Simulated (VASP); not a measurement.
Calculation: PBE GGA, VASP's PBE PAW potentials (set 64) (plane waves; VASP 6.6.1).

VASP ran on this input.

### INCAR
```
SYSTEM=Zn(100) slab
PREC=Normal; ENCUT=400; LREAL=F
LASPH=T
EDIFF=1E-6; NELM=100; NELMIN=4
ALGO=Normal; LMAXMIX=4
ISMEAR=1; SIGMA=0.1
GGA=PE
LWAVE=F; LCHARG=F; LORBIT=11
LVHAR=T
DIPOL=0.5 0.5 0.5
LDIPOL=T; IDIPOL=3
```

### POSCAR
```
Zn(100) slab
1.0
  4.8652474011   0.0000000000   0.0000000000
  0.0000000000   2.6774529878   0.0000000000
  0.0000000000   0.0000000000  24.3733890318
Zn
8
Direct
  0.2500000000   0.5000000000   0.3532823795
  0.7500000000   0.0000000000   0.3507915752
  0.2500000000   0.0000000000   0.4522870454
  0.7500000000   0.5000000000   0.4499248152
  0.2500000000   0.5000000000   0.5500751848
  0.7500000000   0.0000000000   0.5477129546
  0.2500000000   0.0000000000   0.6492084248
  0.7500000000   0.5000000000   0.6467176205
```

File KPOINTS:
```
Automatic mesh
0
Gamma
6 10 1
```

POTCAR, in this order: Zn (PBE.64 set). Program: vasp_std. Read from the step before: WAVECAR.

Output of the run:

File OUTCAR:
```
 ion  position               nearest neighbor table
   1  0.250  0.500  0.353-   3 2.76   3 2.76   2 2.78   2 2.78   2 2.78   2 2.78
   2  0.750  0.000  0.351-   4 2.76   4 2.76   1 2.78   1 2.78   1 2.78   1 2.78
   3  0.250  0.000  0.452-   5 2.73   5 2.73   1 2.76   1 2.76   4 2.78   4 2.78   4 2.78   4 2.78
  LATTYP: Found a simple orthorhombic cell.
 ALAT       =     2.6774529878
 B/A-ratio  =     1.8171177695
 C/A-ratio  =     9.1031996240
 Subroutine PRICEL returns:
 Original cell was already a primitive cell.
 Subroutine GETGRP returns: Found  8 space group operations
The static configuration has the point symmetry C_2h.
 The point group associated with its full space group is D_2h.
The dynamic configuration has the point symmetry C_2h.
 Subroutine INISYM returns: Found  8 space group operations
 Subroutine IBZKPT returns following result:
 Found     24 irreducible k-points:

 Following reciprocal coordinates:
            Coordinates               Weight
  0.000000  0.000000  0.000000      1.000000
  0.166667  0.000000  0.000000      2.000000
  0.333333  0.000000  0.000000      2.000000
  0.500000  0.000000  0.000000      1.000000
  0.000000  0.100000  0.000000      2.000000
...
```

File OSZICAR:
```
       N       E                     dE             d eps       ncg     rms          rms(c)
DAV:   1    -0.801699498867E+01   -0.80170E+01   -0.26250E-05  2993   0.232E-01    0.109E-02
DAV:   2    -0.801698891421E+01    0.60745E-05   -0.18713E-05  3138   0.218E-01    0.225E-03
DAV:   3    -0.801698899985E+01   -0.85643E-07   -0.18207E-06  1959   0.342E-02    0.990E-04
DAV:   4    -0.801698912149E+01   -0.12164E-06   -0.12766E-06  1615   0.766E-03
   1 F= -.80169891E+01 E0= -.80183360E+01  d E =0.404069E-02
```

**OUTCAR**
```
------------------------ aborting loop because EDIFF is reached ----------------------------------------
  FORCE on cell =-STRESS in cart. coord.  units (eV):
  Direction    XX          YY          ZZ          XY          YZ          ZX
  --------------------------------------------------------------------------------------
  Total       -5.8719252     -3.2031002     -0.3471257      0.0000000      0.0000000      0.0000000
  in kB      -29.6311424    -16.1636114     -1.7516797      0.0000000      0.0000000      0.0000000
  external PRESSURE =     -15.8488112 kB  Pullay stress =       0.0000000 kB
  volume of cell :      317.50
      direct lattice vectors                 reciprocal lattice vectors
     4.865247401  0.000000000  0.000000000     0.205539393  0.000000000  0.000000000
     0.000000000  2.677452988  0.000000000     0.000000000  0.373489284  0.000000000
     0.000000000  0.000000000 24.373389032     0.000000000  0.000000000  0.041028353
 POSITION                                       TOTAL-FORCE (eV/Angst)
 -----------------------------------------------------------------------------------
      1.21631      1.33873      8.61069        -0.000000     -0.000000     -0.028853
      3.64894      0.00000      8.54998         0.000000      0.000000      0.001218
      1.21631      0.00000     11.02377         0.000000      0.000000      0.017265
      3.64894      1.33873     10.96619         0.000000      0.000000      0.028161
      1.21631      1.33873     13.40720        -0.000000     -0.000000     -0.028161
      3.64894      0.00000     13.34962        -0.000000      0.000000     -0.017265
      1.21631      0.00000     15.82341        -0.000000      0.000000     -0.001218
      3.64894      1.33873     15.76270         0.000000      0.000000      0.028853
 -----------------------------------------------------------------------------------
    total drift:                                0.000000      0.000000      0.000000
  FREE ENERGIE OF THE ION-ELECTRON SYSTEM (eV)
  ---------------------------------------------------
  free  energy   TOTEN  =        -8.0169891215 eV

  energy  without entropy=       -8.0210298087  energy(sigma->0) =       -8.01833602

 total charge

# of ion       s       p       d       tot
------------------------------------------
    1        0.606   0.367   9.717  10.690
    2        0.608   0.363   9.718  10.689
    3        0.605   0.418   9.719  10.742
    4        0.606   0.416   9.719  10.742
    5        0.606   0.416   9.719  10.742
    6        0.605   0.418   9.719  10.742
    7        0.608   0.363   9.718  10.689
    8        0.606   0.367   9.717  10.690
--------------------------------------------------
tot          4.849   3.129  77.748  85.726
```
(Selected blocks of OUTCAR.)

The cell is a thin slab with vacuum, built from Zn (hcp): (100) face.
